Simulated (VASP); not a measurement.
A convergence study with VASP on ZrN (rock salt): a few settings are varied, all else stays as given below, so the limit is that of these other settings.

```xyz
2
Lattice="0.0000 2.2900 2.2900 2.2900 0.0000 2.2900 2.2900 2.2900 0.0000" Properties=species:S:1:pos:R:3 pbc="T T T"
Zr     0.0000     0.0000     0.0000
N      2.2900     2.2900     2.2900
```

Level of theory: LDA (Ceperley-Alder, Perdew-Zunger), VASP's LDA PAW potentials (set 64) (plane waves; VASP). The last row used: 700 eV cut-off, 21×21×21 Γ-centred mesh, second-order Methfessel-Paxton smearing of 0.40 eV, potentials Zr_sv N. E is the energy extrapolated to zero smearing, not the free energy, which depends far more on the smearing width.

```
setting                                   E (eV/atom)  pressure (GPa)  irreducible k-points
----------------------------------------  -----------  --------------  --------------------
ISMEAR = -1, SIGMA = 0.01, 7×7×7 mesh        -11.1914           -8.75                    20
ISMEAR = -1, SIGMA = 0.1, 7×7×7 mesh         -11.1913           -8.67                    20
ISMEAR = 0, SIGMA = 0.01, 7×7×7 mesh         -11.1913           -8.75                    20
ISMEAR = 0, SIGMA = 0.1, 7×7×7 mesh          -11.1917           -8.74                    20
ISMEAR = 1, SIGMA = 0.01, 7×7×7 mesh              [?]           -8.75                    20
ISMEAR = 1, SIGMA = 0.2, 7×7×7 mesh          -11.1915           -8.76                    20
ISMEAR = 2, SIGMA = 0.05, 7×7×7 mesh         -11.1914           -8.75                    20
ISMEAR = 2, SIGMA = 0.2, 7×7×7 mesh          -11.1917           -8.77                    20
ISMEAR = -1, SIGMA = 0.01, 15×15×15 mesh     -11.1995           -8.96                   120
ISMEAR = -1, SIGMA = 0.2, 15×15×15 mesh      -11.1998           -8.62                   120
ISMEAR = 0, SIGMA = 0.01, 15×15×15 mesh      -11.1995           -8.96                   120
ISMEAR = 0, SIGMA = 0.2, 15×15×15 mesh       -11.1995           -8.91                   120
ISMEAR = 1, SIGMA = 0.01, 15×15×15 mesh      -11.1995           -8.96                   120
ISMEAR = 1, SIGMA = 0.4, 15×15×15 mesh       -11.1995           -8.96                   120
ISMEAR = 2, SIGMA = 0.05, 15×15×15 mesh      -11.1995           -8.96                   120
ISMEAR = 2, SIGMA = 0.4, 15×15×15 mesh       -11.1994           -8.95                   120
ISMEAR = -1, SIGMA = 0.05, 21×21×21 mesh     -11.1991           -8.93                   286
ISMEAR = -1, SIGMA = 0.2, 21×21×21 mesh      -11.1997           -8.62                   286
ISMEAR = 0, SIGMA = 0.05, 21×21×21 mesh      -11.1990           -8.94                   286
ISMEAR = 0, SIGMA = 0.2, 21×21×21 mesh       -11.1992             [?]                   286
ISMEAR = 1, SIGMA = 0.05, 21×21×21 mesh      -11.1990           -8.94                   286
ISMEAR = 1, SIGMA = 0.4, 21×21×21 mesh       -11.1993           -8.95                   286
ISMEAR = 2, SIGMA = 0.1, 21×21×21 mesh       -11.1990           -8.95                   286
ISMEAR = 2, SIGMA = 0.4, 21×21×21 mesh       -11.1992           -8.95                   286
```

**Question.** Complete the blanks.

**Answer.** 
- ISMEAR = 0, SIGMA = 0.2, 21×21×21 mesh, pressure (GPa): -8.90
- ISMEAR = 1, SIGMA = 0.01, 7×7×7 mesh, E (eV/atom): -11.1912

Left out are rungs that failed or repeat a setting and relaxations that didn't move; long series are thinned to 24 rows.

The compound is ZrN in the rock salt structure. The cell was not relaxed at this level. The electron count is odd and the run is not spin-polarised, which forces a metal.
